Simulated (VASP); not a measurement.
```
HfB2
1.0
    1.61782    -2.72052     0.00000
    1.61782     2.72052     0.00000
    0.00000     0.00000     3.59614
Hf B
1 2
Direct
  0.00000   0.00000   0.00000
  0.33333   0.66667   0.50000
  0.66667   0.33333   0.50000
```

Level of theory: PBE GGA, VASP's PBE PAW potentials (set 64) (plane waves; VASP 6.6.1). Run with 600 eV cut-off, 10×10×8 Γ-centred mesh, first-order Methfessel-Paxton smearing of 0.10 eV, potentials Hf_pv B.

**Question.** Give the stress tensor in GPa (positive for a compressed cell).

**Answer.** 
```
-18.67    0.00    0.00
  0.00   -4.93    0.00
  0.00    0.00  -15.08
```
The pressure is its mean diagonal, -12.89 GPa.

The compound is HfB2 in the AlB2 type structure. This cell was strained or had an atom moved on purpose.
